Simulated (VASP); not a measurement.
Output of a VASP run:

File OSZICAR:
```
       N       E                     dE             d eps       ncg     rms          rms(c)
DAV:   1     0.324094351468E+02    0.32409E+02   -0.72010E+03  4851   0.124E+03
DAV:   2    -0.707510803175E+01   -0.39485E+02   -0.38289E+02  4277   0.587E+02
DAV:   3    -0.885086972288E+01   -0.17758E+01   -0.17034E+01  4222   0.530E+01
DAV:   4    -0.896324284581E+01   -0.11237E+00   -0.10386E+00  4619   0.976E+00
DAV:   5    -0.896936219294E+01   -0.61193E-02   -0.59120E-02  4338   0.194E+00    0.253E+01
DAV:   6    -0.895867142881E+01    0.10691E-01   -0.36598E-02  4366   0.433E+00    0.151E+01
DAV:   7    -0.896672492799E+01   -0.80535E-02   -0.63498E-02  4091   0.543E+00    0.385E-01
DAV:   8    -0.896664304700E+01    0.81881E-04   -0.39687E-03  4240   0.876E-01    0.144E-01
DAV:   9    -0.896659996584E+01    0.43081E-04   -0.44458E-04  4306   0.333E-01    0.307E-02
DAV:  10    -0.896659618028E+01    0.37856E-05   -0.32151E-05  4384   0.869E-02    0.188E-02
DAV:  11    -0.896659648662E+01   -0.30634E-06   -0.39334E-07  2477   0.202E-02
   1 F= -.89665965E+01 E0= -.89167867E+01  d E =-.996195E-01
```

File OUTCAR:
```
------------------------ aborting loop because EDIFF is reached ----------------------------------------
  FORCE on cell =-STRESS in cart. coord.  units (eV):
  Direction    XX          YY          ZZ          XY          YZ          ZX
  --------------------------------------------------------------------------------------
  Total        0.0949877      0.0732060      0.2699858     -0.0072695     -0.0007645      0.0005112
  in kB        2.6071099      2.0092708      7.4102483     -0.1995254     -0.0209819      0.0140302
  external PRESSURE =       4.0088763 kB  Pullay stress =       0.0000000 kB
  volume of cell :       58.37
      direct lattice vectors                 reciprocal lattice vectors
     3.518050000  0.000000000  0.000000000     0.284248376  0.164110859  0.000000000
    -1.759025000  3.046721000  0.000000000     0.000000000  0.328221718  0.000000000
     0.000000000  0.000000000  5.446080000     0.000000000  0.000000000  0.183618309
 POSITION                                       TOTAL-FORCE (eV/Angst)
 -----------------------------------------------------------------------------------
      0.00217      2.02792      1.37004        -0.007822      0.011497     -0.080292
      1.75685      1.01880      4.07604         0.007822     -0.011497      0.080292
 -----------------------------------------------------------------------------------
    total drift:                                0.000000     -0.000000     -0.000000
  FREE ENERGIE OF THE ION-ELECTRON SYSTEM (eV)
  ---------------------------------------------------
  free  energy   TOTEN  =        -8.9665964866 eV

  energy  without entropy=       -8.8669770130  energy(sigma->0) =       -8.91678675
```
(Selected blocks of OUTCAR.)

**POSCAR**
```
Lu
1
    3.5180500000     0.0000000000     0.0000000000
   -1.7590250000     3.0467210000     0.0000000000
    0.0000000000     0.0000000000     5.4460800000
Lu
2
Direct
  0.3334220000   0.6656090000   0.2515640000
  0.6665780000   0.3343910000   0.7484360000
```

Question: Write an INCAR and KPOINTS that could have produced this output.

Answer: Several could match; the one computed here: the input of the run itself, PBE GGA, plane waves, VASP's PBE PAW potentials (set 64).

### KPOINTS
```
Automatic mesh
0
Gamma
7 7 4
0 0 0
```

### INCAR
```
ALGO=Normal
SYSTEM=Lu
NELM=100   # most electronic steps
SIGMA=0.1   # width (eV)
GGA=PE   # PBE
LASPH=.True.
LREAL=.False.   # projection in real space or not
LWAVE=.False.
EDIFF=1E-6   # SCF stop (eV)
LCHARG=.False.
ISIF=2
ENCUT=300
PREC=Accurate
ISMEAR=-1   # Fermi-Dirac
LMAXMIX=6   # l cut-off of mixed one-centre charges
```

POTCAR, in this order: Lu_3 (PBE.64 set). Program: vasp_std.

At this cut-off the stress carries a Pulay error, which pulls relaxed volumes low.

The structure comes from a computed database's Lu entry; how it stands against other phases isn't given here. The cell was not relaxed at this level, atoms are displaced from their ideal sites.
